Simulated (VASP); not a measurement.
OSZICAR of a VASP run on CsCl (CsCl type):

OSZICAR:
```
       N       E                     dE             d eps       ncg     rms          rms(c)
DAV:   1     0.101232935246E+03    0.10123E+03   -0.69968E+03   480   0.115E+03
DAV:   2     0.320052956047E+00   -0.10091E+03   -0.95167E+02   792   0.187E+02
DAV:   3    -0.674030128077E+01   -0.70604E+01   -0.70388E+01   608   0.575E+01
DAV:   4    -0.681426914126E+01   -0.73968E-01   -0.73896E-01   552   0.718E+00
DAV:   5    -0.681532470735E+01   -0.10556E-02   -0.10554E-02   620   0.861E-01    0.216E+00
DAV:   6    -0.648311715305E+01    0.33221E+00   -0.57839E-01   552   0.430E+00    0.159E+00
DAV:   7    -0.644487024996E+01    0.38247E-01   -0.18107E-01   636   0.240E+00    0.939E-01
DAV:   8    -0.644699879213E+01   -0.21285E-02   -0.16460E-02   560   0.996E-01    0.137E-01
DAV:   9    -0.644781558545E+01   -0.81679E-03   -0.41034E-03   604   0.432E-01    0.113E-01
DAV:  10    -0.644792536969E+01   -0.10978E-03   -0.33300E-04   564   0.151E-01    0.185E-02
DAV:  11    -0.644794343432E+01   -0.18065E-04   -0.62991E-05   596   0.536E-02    0.622E-03
DAV:  12    -0.644794560754E+01   -0.21732E-05   -0.13615E-05   560   0.253E-02    0.296E-03
DAV:  13    -0.644794539596E+01    0.21158E-06   -0.54054E-07   596   0.542E-03    0.101E-03
DAV:  14    -0.644794534552E+01    0.50446E-07   -0.25131E-07   516   0.293E-03
   1 F= -.64479453E+01 E0= -.64479453E+01  d E =0.000000E+00
```

Problem. Which electronic solver shows in the log?

Solution. It is blocked Davidson (ALGO = Normal, or the opening steps of other solvers). The INCAR had ALGO = Normal.

Problem. Can the final energy be trusted as converged?

Solution. Self-consistency was reached. It stopped with EDIFF = 1E-7, NELM = 100 (AM05 GGA, plane waves, VASP's PBE PAW potentials (set 64)).

The compound is CsCl in the CsCl type structure. It was relaxed first.
